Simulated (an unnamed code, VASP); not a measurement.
## TaC (TaC strained to the junction's net): VASP beside the unnamed code

Wanted: the spread between two codes on one cell, functional and k mesh. The cell is generated by rule, not measured, and may not be a known phase. The structure shown is the end of the unnamed-code relaxation below.

Method: plane waves, with VASP 6.6.1 beside it; PBE, in the unnamed code.

### Step 1. The structure

It takes space group R-3m (No. 166, trigonal). The conventional cell has a = 3.062 Å, b = 3.062 Å, c = 7.941 Å, α = 90.00°, β = 90.00°, γ = 120.00°. Ta has 6 C at 2.21 Å nearest. Nearest to C lie 6 Ta at 2.21 Å. Farther neighbours are not listed.

As a file:

```cif
data_structure
_symmetry_space_group_name_H-M 'P 1'
_symmetry_Int_Tables_number 1
_cell_length_a 3.0620
_cell_length_b 3.0620
_cell_length_c 7.9411
_cell_angle_alpha 90.000
_cell_angle_beta 90.000
_cell_angle_gamma 120.000
_cell_volume 64.48
loop_
_atom_site_label
_atom_site_type_symbol
_atom_site_fract_x
_atom_site_fract_y
_atom_site_fract_z
_atom_site_occupancy
Ta1 Ta 0.00000 0.00000 0.00000 1
Ta2 Ta 0.66667 0.33333 0.33333 1
Ta3 Ta 0.33333 0.66667 0.66667 1
C4 C 0.33333 0.66667 0.16667 1
C5 C 0.00000 0.00000 0.50000 1
C6 C 0.66667 0.33333 0.83333 1
```

### Step 2. The unnamed code: relaxation, PBE

The unnamed code runs on its default PAW (the set named soft_2) files.

This run makes the geometry at which the two programs are then compared.

Input file input.yaml:

```yaml
crystal:
  lattice:
    - [3.062, 0.0, 0.0]
    - [-1.531, 2.6517697864, 0.0]
    - [0.0, 0.0, 7.9410626358]
  atoms:
    - { symbol: Ta, position: [0.0, 0.0, 0.0] }
    - { symbol: C, position: [0.3333333333, 0.6666666667, 0.1666666667] }
    - { symbol: Ta, position: [0.6666666667, 0.3333333333, 0.3333333333] }
    - { symbol: C, position: [0.0, 0.0, 0.5] }
    - { symbol: Ta, position: [0.3333333333, 0.6666666667, 0.6666666667] }
    - { symbol: C, position: [0.6666666667, 0.3333333333, 0.8333333333] }
kpoints:
  mp_grid: { grid: [12, 12, 4] }
scf:
  occupations: { method: fermi_dirac, width: 0.1 }
  max_iter: 150
hamiltonian:
  xc: pbe
relax:
  f_tol: 0.01
  max_steps: 40
  cell: { fix: [a, b, angles] }
```

Command:

```bash
dft run input.yaml --threads 4 --pin off --max-ram 12288MiB --backend cpu --events-out ev --progress --plain --runs-dir out
```

Numbers of over 12 decimals in the logs are rounded to 6 here.

What it wrote:

```text
Engine: dft, aarch64-unknown-linux-gnu
Pseudopotentials: kind: paw
Pseudopotential: Ta, paw, valence charge 13, recommended cutoff 420 eV (normal), Ta.paw
Pseudopotential: C, paw, valence charge 4, recommended cutoff 420 eV (normal), C.paw
Functional definition: PBE
  parameter kappa = 0.804
  parameter beta = 0.066725
  exchange = pbe_x(kappa = kappa, mu = beta*pi^2/3)
  correlation = pbe_c(beta = beta)
Crystal: 6 atoms, lattice volume = 64.479 Å³
Basis set: ecut = 420 eV, 1239 PW (Γ), exchange–correlation on 48×48×108 points (8 copies of the dense FFT grid, shifted against one another)
Bands: 32, of which v1, the nominal top of the filled ones, is band 26 counted from 1 (25 counted from 0)
Symmetry: 36 space group operations
Space group: R-3m (ITA 166), of the structure as read, at distance tolerance 4.0e-5 Å
k-points: 69 of 576
Non-local potential: Ta, projectors of the file, l = 0: 3, l = 1: 2, l = 2: 2, l = 3: 1
Non-local potential: C, projectors of the file, l = 0: 2, l = 1: 2, l = 2: 1
PAW form: soft (Blöchl's): semilocal exchange-correlation on the pseudo side does not see the compensation charge
PAW one-centre angular grid: Ta, 590 points (default); XC on 64 Gauss nodes
PAW one-centre angular grid: C, 110 points (default); XC on 64 Gauss nodes
Initial density: superposition of atomic densities (neutral atoms: chi_scale 0, normalization atom), corrected by the library's trained network
Initial wavefunctions: pseudopotential atomic-orbital guess
Functional: x = pbe(κ = 0.804, μ = 0.219515), c = pbe(β = 0.066725)
SCF iter   1: F=—  HF=-30552.895833 eV  |F-HF|=—  |Δ(HF+E_count)|=         —  Δρ=2.11e-3  dr2=1.65e-3  ethr=1.77e-3  ⟨swp⟩=5.3  Hψ=9033  notcnv=0
preconditioner: auto → Kerker (q_TF=auto, 2.624 Å⁻¹)  [metal: Δε(μ)=0.025 eV  Ē_g=8.583 eV  σ=0.100 eV  W_gap=0.06  n_scr=24 (ndim 8)  ℏωp=24.0 eV  f_vac=0.000  D(μ)=1.87/eV (n_scr^D=4)]
SCF iter   2: F=—  HF=-30552.895704 eV  |F-HF|=—  |Δ(HF+E_count)|=   1.29e-4  Δρ=1.18e-3  dr2=3.90e-4  ethr=3.23e-6  ⟨swp⟩=2.0  Hψ=4500  notcnv=0
SCF iter   3: F=—  HF=-30552.895989 eV  |F-HF|=—  |Δ(HF+E_count)|=   2.85e-4  Δρ=2.57e-4  dr2=2.08e-5  ethr=7.65e-7  ⟨swp⟩=2.0  Hψ=3012  notcnv=0
SCF iter   4: F=—  HF=-30552.896029 eV  |F-HF|=—  |Δ(HF+E_count)|=   4.05e-5  Δρ=5.27e-5  dr2=1.78e-6  ethr=4.08e-8  ⟨swp⟩=2.1  Hψ=2984  notcnv=0
SCF iter   5: F=—  HF=-30552.896029 eV  |F-HF|=—  |Δ(HF+E_count)|=   3.08e-9  Δρ=1.66e-5  dr2=1.17e-7  ethr=3.49e-9  ⟨swp⟩=2.0  Hψ=3128  notcnv=0
SCF iter   6: F=-30552.896029 eV  HF=-30552.896029 eV  |F-HF|=4.47e-10  |Δ(HF+E_count)|=   5.70e-9  Δρ=2.28e-6  dr2=2.24e-9  ethr=1.96e-10  ⟨swp⟩=4.0  Hψ=6968  notcnv=0
SCF 1 converged in 6 iterations: F = -30552.896029 eV  dr2 = 2.24e-9
  greatest PAW one-centre occupation: 0.999 electrons in one spin orbital (limit 2), on the Ta atom at site 4 (counted from 0), in its partial waves of l = 0
relax step   1: F+E_penalty+E_count = -30552.89602907 eV  Δ(F+E_penalty+E_count) = +0.000e0 eV  max|allowed force component| = 7.305e-27 eV/Å  Δτ_max = 0.0000 Å  P = +15.096 GPa  Ω = 64.479 Å³  fix = [a, b, alpha, beta, gamma]  reactions: a +22.652, b +22.652 GPa  (6 SCF iters, dr2 threshold 1.00e-7 eV, accepted)
Initial density: handed on by an earlier stage of this run
Initial wavefunctions: pseudopotential atomic-orbital guess (no wavefunctions were taken with the density)
iter 1 solved again at ethr=3.07e-8 eV; its pass at ethr=3.10e-3 eV (dr2=1.57e-5 eV) is discarded
SCF iter   1: F=—  HF=-30552.895993 eV  |F-HF|=—  |Δ(HF+E_count)|=         —  Δρ=2.23e-6  dr2=2.24e-9  ethr=3.07e-8  ⟨swp⟩=3.7  Hψ=15375  notcnv=0
preconditioner: auto → Kerker (q_TF=auto, 2.624 Å⁻¹)  [metal: Δε(μ)=0.023 eV  Ē_g=8.576 eV  σ=0.100 eV  W_gap=0.06  n_scr=24 (ndim 8)  ℏωp=24.0 eV  f_vac=0.000  D(μ)=1.87/eV (n_scr^D=4)]
SCF iter   2: F=—  HF=-30552.896029 eV  |F-HF|=—  |Δ(HF+E_count)|=   3.61e-5  Δρ=1.41e-6  dr2=7.39e-10  ethr=4.39e-12  ⟨swp⟩=3.0  Hψ=4813  notcnv=0
SCF iter   3: F=-30552.896029 eV  HF=-30552.896029 eV  |F-HF|=0.00e0  |Δ(HF+E_count)|=  5.46e-11  Δρ=3.49e-7  dr2=5.78e-11  ethr=1.00e-12  ⟨swp⟩=3.0  Hψ=8400  notcnv=0
SCF 2 converged in 3 iterations: F = -30552.896029 eV  dr2 = 5.78e-11
relax step   2: F+E_penalty+E_count = -30552.89602907 eV  Δ(F+E_penalty+E_count) = -4.948e-10 eV  max|allowed force component| = 1.236e-27 eV/Å  Δτ_max = 0.0000 Å  P = +15.096 GPa  Ω = 64.479 Å³  fix = [a, b, alpha, beta, gamma]  reactions: a +22.652, b +22.652 GPa  stress off target by 1.74e-2 GPa on what of the cell is left free  SCF on the basis re-selected at this cell (its energy is not comparable with the rows above)  (3 SCF iters)
basis re-selected at this cell: Δ(F+E_penalty+E_count) = -4.948e-10 eV, ΔP = -0.000 GPa vs the last step (what re-selecting the basis moved, of the pressure what is left beyond the Pulay correction that the steps carried, after the strain that the cell walked since its last selection, with what the two solves' SCF thresholds leave and, on support functions, any second-order correction that the steps lacked; it is no  [...]
SCF converged after 3 iterations
Free energy (F): -30552.896029 eV
Harris-Foulkes:  -30552.896029 eV  (|F-HF|=0.00e0)
Internal energy: -30552.835131 eV  (E = F + TS)
E sigma→0 (E₀):  -30552.865580 eV
Entropy (-TS):   -0.060898 eV (-10.150 meV/atom)
Fermi energy:    20.615838 eV
--- Per-component energies (eV) ---
  E_band       = -162.327439
  E_kinetic    = 1378.470257
  E_local      = -1605.888106  (includes V_loc(G=0)·N_el)
  E_nonlocal   = 124.580768
  E_hartree    = 551.060841
  E_xc         = -806.720809
  E_vxc        = -800.418784  (∫ρ·V_xc dr)
  E_paw        = -25488.828892  (= ΣΔE_a)
  E_vpaw       = -361.193447  (= ΣTr[D̂ρ^β])
  E_aug_tail   = 0.000440  (compensation charges beyond the density's cutoff)
  E_ewald      = -4705.509630
  E_smearing   = -0.060898  (= −TS)
  E_closure    = 0.000000  (closes the sum)
  Σ components = -30552.896029   (vs F -30552.896029, Δ=0.00e0)
--- Forces (eV/Å), atoms counted from 1 ---
  atom   1  Ta     0.00000000     0.00000000     0.00000000
  atom   2  C      0.00000000     0.00000000     0.00000000
  atom   3  Ta    -0.00000000    -0.00000000    -0.00000000
  atom   4  C      0.00000000     0.00000000     0.00000000
  atom   5  Ta    -0.00000000     0.00000000     0.00000000
  atom   6  C      0.00000000    -0.00000000    -0.00000000
  max |Σ_I F_I| component: 9.59e-28 eV/Å
--- Stress (GPa, compression-positive) ---
       22.652221      -0.000000       0.000000
        0.000000      22.652221       0.000000
        0.000000       0.000000      -0.017407
  P = ⅓ Tr σ = 15.0957 GPa (150.957 kbar)
--- Relaxed structure (1 steps of the walk, 1 accepted, 1 SCFs on fresh bases) ---
  F+E_penalty+E_count = -30552.89602907 eV   max|allowed force component| = 1.236e-27 eV/Å   (the final SCF, on the basis selected at the relaxed cell)
  cell:  # Å, volume = 64.4792 Å³
    - [3.062000, 0.0, 0.0]
    - [-1.531000, 2.651770, 0.0]
    - [0.0, 0.0, 7.9410626358]
  atoms:
    - { symbol: Ta, position: [0.0, 0.0, 0.0] }
    - { symbol: C, position: [0.333333, 0.666667, 0.166667] }
    - { symbol: Ta, position: [0.666667, 0.333333, 0.333333] }
    - { symbol: C, position: [0.0, 0.0, 0.500000] }
    - { symbol: Ta, position: [0.333333, 0.666667, 0.666667] }
    - { symbol: C, position: [0.666667, 0.333333, 0.833333] }
```

Run time: 3.5 s. Hardware: 4 threads of Arm Neoverse V1, shared host; peak memory 0.44 GiB.

### Step 3. VASP: single point, PBE

The same cell, functional, mesh and smearing now go to VASP, with its own data sets.

Lines of VASP's logs that name or quote its potential files are left out.

Input file INCAR:

```
SYSTEM = TaC
PREC = Accurate
ENCUT = 600
EDIFF = 1E-06
NELM = 120
ISMEAR = -1
SIGMA = 0.1
LREAL = .FALSE.
ALGO = Normal
GGA = PE
NBANDS = 28
LASPH = .TRUE.
LORBIT = 11
LWAVE = .FALSE.
LCHARG = .FALSE.
ISIF = 2
GGA_COMPAT = .FALSE.
KPAR = 2
```

Input file POSCAR:

```
TaC
1.0
    3.0620000000      0.0000000000      0.0000000000
   -1.5310000000      2.6517697864      0.0000000000
    0.0000000000      0.0000000000      7.9410626358
Ta C
3 3
Direct
    0.0000000000      0.0000000000      0.0000000000
    0.6666666667      0.3333333333      0.3333333333
    0.3333333333      0.6666666667      0.6666666667
    0.3333333333      0.6666666667      0.1666666667
    0.0000000000      0.0000000000      0.5000000000
    0.6666666667      0.3333333333      0.8333333333
```

Input file KPOINTS:

```
Automatic mesh
0
Gamma
12 12 4
0 0 0
```

PAW data sets: Ta_pv and C (PBE family, release 64).

Command:

```bash
mpirun -np 2 vasp_std
```

What it wrote:

```text
[banner, memory and clock lines left out]
running    2 mpi-ranks, on    1 nodes
 distrk:  each k-point on    1 cores,    2 groups
 distr:  one band on    1 cores,    1 groups

 POSCAR found type information on POSCAR TaC
 POSCAR found :  2 types and       6 ions
 LDA part: xc-table for (Slater+PW92), standard interpolation
 POSCAR, INCAR and KPOINTS ok, starting setup
 FFT: planning ... GRIDC
 FFT: planning ... GRID_SOFT
 FFT: planning ... GRID
 WAVECAR not read
 entering main loop
       N       E                     dE             d eps       ncg     rms          rms(c)
DAV:   1     0.415719774735E+03    0.41572E+03   -0.26545E+04  3864   0.184E+03
DAV:   2    -0.524422751669E+02   -0.46816E+03   -0.45743E+03  4404   0.495E+02
DAV:   3    -0.762865416948E+02   -0.23844E+02   -0.23356E+02  4944   0.974E+01
DAV:   4    -0.767391488852E+02   -0.45261E+00   -0.44666E+00  4968   0.124E+01
DAV:   5    -0.767472217279E+02   -0.80728E-02   -0.80280E-02  4980   0.140E+00    0.449E+01
DAV:   6    -0.664949562478E+02    0.10252E+02   -0.58646E+01  4604   0.379E+01    0.184E+01
DAV:   7    -0.663776828234E+02    0.11727E+00   -0.16783E+00  4652   0.735E+00    0.827E+00
DAV:   8    -0.663391939218E+02    0.38489E-01   -0.10932E-01  4592   0.206E+00    0.559E-01
DAV:   9    -0.663365014723E+02    0.26924E-02   -0.27658E-02  4980   0.692E-01    0.199E-01
DAV:  10    -0.663362160263E+02    0.28545E-03   -0.52749E-03  4920   0.468E-01    0.749E-02
DAV:  11    -0.663361347748E+02    0.81251E-04   -0.27713E-04  5008   0.106E-01    0.228E-02
DAV:  12    -0.663361251292E+02    0.96456E-05   -0.84795E-05  5064   0.528E-02    0.106E-02
DAV:  13    -0.663361239454E+02    0.11838E-05   -0.53219E-06  4172   0.135E-02    0.176E-03
DAV:  14    -0.663361238897E+02    0.55786E-07   -0.19905E-07  2700   0.368E-03
   1 F= -.66336124E+02 E0= -.66305637E+02  d E =-.609744E-01
```

OUTCAR, selected parts (step 3):

```text
ion  position               nearest neighbor table
   1  0.000  0.000  0.000-   4 2.21   6 2.21   6 2.21   4 2.21   6 2.21   4 2.21   2 3.18   3 3.18
                             3 3.18   2 3.18   2 3.18   3 3.18
   2  0.667  0.333  0.333-   4 2.21   4 2.21   4 2.21   5 2.21   5 2.21   5 2.21   1 3.18   1 3.18
                             1 3.18   3 3.18   3 3.18   3 3.18
   3  0.333  0.667  0.667-   6 2.21   6 2.21   6 2.21   5 2.21   5 2.21   5 2.21   1 3.18   1 3.18
                             1 3.18   2 3.18   2 3.18   2 3.18
   4  0.333  0.667  0.167-   2 2.21   2 2.21   2 2.21   1 2.21   1 2.21   1 2.21
   5  0.000  0.000  0.500-   2 2.21   3 2.21   2 2.21   3 2.21   2 2.21   3 2.21
   6  0.667  0.333  0.833-   3 2.21   3 2.21   3 2.21   1 2.21   1 2.21   1 2.21

  LATTYP: Found a hexagonal cell.
 ALAT       =     3.0620000000
 C/A-ratio  =     2.5934234604

 Subroutine GETGRP returns: Found 12 space group operations
 (whereof 12 operations were pure point group operations)

The static configuration has the point symmetry D_3d.

 Found     69 irreducible k-points:

   k-points           NKPTS =     69   k-points in BZ     NKDIM =     69   number of bands    NBANDS=     28

   dimension x,y,z NGX =    24 NGY =   24 NGZ =   64
   dimension x,y,z NGXF=    48 NGYF=   48 NGZF=  128

   ENCUT  =  600.0 eV  44.10 Ry    6.64 a.u.   6.12  6.12 15.86*2*pi/ulx,y,z

   NELECT =      45.0000    total number of electrons

 k-points in reciprocal lattice and weights: Automatic mesh
   0.00000000  0.00000000  0.00000000       0.002
   0.08333333 -0.00000000  0.00000000       0.010
   0.16666667  0.00000000  0.00000000       0.010
   0.25000000  0.00000000  0.00000000       0.010
   0.33333333  0.00000000  0.00000000       0.010
   0.41666667 -0.00000000  0.00000000       0.010
   0.50000000  0.00000000  0.00000000       0.005
   0.08333333  0.08333333  0.00000000       0.010
   0.16666667  0.08333333  0.00000000       0.021
[...]
0.33333333  0.25000000  0.50000000       0.021
   0.33333333  0.33333333  0.50000000       0.003

 average (electrostatic) potential at core
       1 -34.8710       2 -34.8710       3 -34.8710       4 -46.3953       5 -46.3953
       6 -46.3953

 E-fermi :   8.6614

 k-point     1 :       0.0000    0.0000    0.0000
  band No.  band energies     occupation
    ...
     20       7.5520      1.99997
     21       7.5520      1.99997
     22       7.8858      1.99914
     23       8.3656      1.90128
     24       8.3656      1.90128
     25       9.4325      0.00090
     26       9.4325      0.00090
     27      10.1572      0.00000
     28      10.1572      0.00000

 k-point     2 :       0.0833   -0.0000    0.0000
  band No.  band energies     occupation
    ...
     20       6.6704      2.00000
     21       7.1179      2.00000
     22       7.1321      2.00000
     23       8.2439      1.96973
     24       8.7065      0.77839
     25       9.2039      0.00878
     26       9.7093      0.00006
     27      10.3226      0.00000
     28      10.3272      0.00000

 k-point     3 :       0.1667    0.0000    0.0000
  band No.  band energies     occupation
    ...
     19       4.9443      2.00000
     20       5.5618      2.00000
     21       6.2030      2.00000
     22       7.2447      2.00000
     23       8.1957      1.98119
     24       8.7768      0.47966
     25       9.2850      0.00391
     26       9.6090      0.00015
     27      11.0259      0.00000
     28      11.4477      0.00000

  Total        9.4027879      9.4027879      0.3021115      0.0000000     -0.0000000      0.0000000
  in kB      233.6402143    233.6402143      7.5068582      0.0000000     -0.0000000      0.0000000
  external PRESSURE =     158.2624289 kB  Pullay stress =       0.0000000 kB

  energy-cutoff  :      600.00
  volume of cell :       64.48
      direct lattice vectors                 reciprocal lattice vectors
     3.062000000  0.000000000  0.000000000     0.326583932  0.188553321  0.000000000
    -1.531000000  2.651769786  0.000000000     0.000000000  0.377106642  0.000000000
     0.000000000  0.000000000  7.941062636     0.000000000  0.000000000  0.125927731

 POSITION                                       TOTAL-FORCE (eV/Angst)
 -----------------------------------------------------------------------------------
      0.00000      0.00000      0.00000        -0.000000     -0.000000      0.000000
      1.53100      0.88392      2.64702         0.000000     -0.000000      0.000000
     -0.00000      1.76785      5.29404         0.000000      0.000000      0.000000
     -0.00000      1.76785      1.32351        -0.000000      0.000000     -0.000000
      0.00000      0.00000      3.97053        -0.000000     -0.000000      0.000000
      1.53100      0.88392      6.61755         0.000000     -0.000000      0.000000
 -----------------------------------------------------------------------------------
    total drift:                                0.000000      0.000000     -0.000000

  FREE ENERGIE OF THE ION-ELECTRON SYSTEM (eV)
  ---------------------------------------------------
  free  energy   TOTEN  =       -66.3361238897 eV

  energy  without entropy=      -66.2751495196  energy(sigma->0) =      -66.30563670

 total charge
# of ion       s       p       d       tot
------------------------------------------
    1        0.311   6.290   2.431   9.032
    2        0.311   6.290   2.431   9.032
    3        0.311   6.290   2.431   9.032
    4        0.869   1.606   0.000   2.474
    5        0.869   1.606   0.000   2.474
    6        0.869   1.606   0.000   2.474
--------------------------------------------------
tot          3.538  23.687   7.294  34.519

[... 3 further parts left out ...]
```

The run ends at a pressure of 15.83 GPa.

### Step 4. Differences

Known differences besides the potentials themselves: the data sets hold 51 valence electrons in the unnamed code (on its default PAW (the set named soft_2) files) and 45 in VASP; the cutoff is 420 eV in the unnamed code and 600 eV in VASP; the unnamed code's pressure holds a Pulay correction, VASP's none. Total energies have different zeros and are not compared.

Both answers:

| quantity | unnamed code | VASP | difference |
| --- | --- | --- | --- |
| pressure (GPa) | 15.10 | 15.83 | -0.73 |

### Step 5. Outcome

* difference in pressure (single point, PBE): -0.73 GPa

**Reading.** The difference in pressure is -0.73 GPa (single point, PBE), within the 1 GPa picked in this series as the mark of a large difference. The data sets hold unlike numbers of valence electrons (51 in the unnamed code and 45 in VASP), so part of the differences may come from the potentials. Such differences can come from data sets, numerical settings and the points named under the comparisons, not from the functional's error against experiment.

[Lines on the potential files, build, host, timing and source positions are cut from VASP's logs without a mark.]

[Logs are printed without paths, hosts, clocks, repeated set-up lines and the standing remarks that a program may print on its own settings, such as how far it seeks lower states.]

[Hosts, paths, dates, database ids (printed as entryN), source tags and the programs' standing remarks are cut or masked in the printed files.]

[VASP runs that did not converge can be left out without a line of their own.]
